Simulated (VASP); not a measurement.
OSZICAR of a VASP run on SnS2 (1T layered):

File OSZICAR:
```
       N       E                     dE             d eps       ncg     rms          rms(c)
DAV:   1     0.153661430997E+03    0.15366E+03   -0.11218E+04  1191   0.154E+03
DAV:   2    -0.269295647003E+02   -0.18059E+03   -0.17769E+03  1307   0.371E+02
DAV:   3    -0.466531434084E+02   -0.19724E+02   -0.19162E+02  1532   0.120E+02
DAV:   4    -0.472654076596E+02   -0.61226E+00   -0.61182E+00  1558   0.226E+01
DAV:   5    -0.472806003590E+02   -0.15193E-01   -0.15192E-01  1878   0.347E+00    0.908E+00
DAV:   6    -0.441213048556E+02    0.31593E+01   -0.20799E+00  1492   0.236E+01    0.709E+00
DAV:   7    -0.409750137478E+02    0.31463E+01   -0.88555E-01  1371   0.682E+00    0.196E+00
DAV:   8    -0.422327622620E+02   -0.12577E+01   -0.10521E+00  1239   0.802E+00    0.147E+00
DAV:   9    -0.419111263469E+02    0.32164E+00   -0.16917E-01  1256   0.347E+00    0.706E-01
DAV:  10    -0.421266655479E+02   -0.21554E+00   -0.58652E-02  1238   0.222E+00    0.461E-01
DAV:  11    -0.422268401447E+02   -0.10017E+00   -0.63643E-02  1264   0.216E+00    0.665E-02
DAV:  12    -0.422289632848E+02   -0.21231E-02   -0.82635E-03  1478   0.885E-01    0.156E-01
DAV:  13    -0.422311990381E+02   -0.22358E-02   -0.16421E-03  1388   0.434E-01    0.628E-02
DAV:  14    -0.422311653742E+02    0.33664E-04   -0.54110E-04  1269   0.226E-01    0.306E-02
DAV:  15    -0.422309822949E+02    0.18308E-03   -0.73924E-04  1235   0.302E-01    0.504E-02
DAV:  16    -0.422314359306E+02   -0.45364E-03   -0.12956E-04  1313   0.114E-01    0.228E-02
DAV:  17    -0.422313827322E+02    0.53198E-04   -0.12123E-05  1524   0.381E-02    0.593E-03
DAV:  18    -0.422313954375E+02   -0.12705E-04   -0.13214E-05  1402   0.319E-02    0.646E-03
DAV:  19    -0.422313929441E+02    0.24934E-05   -0.12149E-06  1420   0.110E-02    0.312E-03
DAV:  20    -0.422314024270E+02   -0.94829E-05   -0.48918E-07  1294   0.724E-03    0.104E-03
DAV:  21    -0.422313971919E+02    0.52351E-05   -0.19214E-07   995   0.454E-03    0.631E-04
DAV:  22    -0.422313942233E+02    0.29686E-05   -0.23495E-08   735   0.205E-03    0.277E-04
DAV:  23    -0.422313972140E+02   -0.29907E-05   -0.14351E-08   645   0.933E-04    0.272E-04
DAV:  24    -0.422313977570E+02   -0.54303E-06   -0.29165E-09   631   0.491E-04    0.266E-04
DAV:  25    -0.422313976758E+02    0.81181E-07   -0.60650E-10   631   0.300E-04
   1 F= -.42231398E+02 E0= -.42231398E+02  d E =0.000000E+00
       N       E                     dE             ncg
       N       E                     dE             ncg
```

Problem. Which electronic solver shows in the log?

Solution. It is blocked Davidson (ALGO = Normal, or the opening steps of other solvers). The INCAR had ALGO = Normal.

Problem. Can the final energy be trusted as converged?

Solution. Self-consistency was reached. It stopped with EDIFF = 1E-7, NELM = 100 (r2SCAN meta-GGA, plane waves, VASP's PBE PAW potentials (set 64)).

The compound is SnS2 in the 1T layered structure. It was relaxed first, which changed the volume by +7 %.
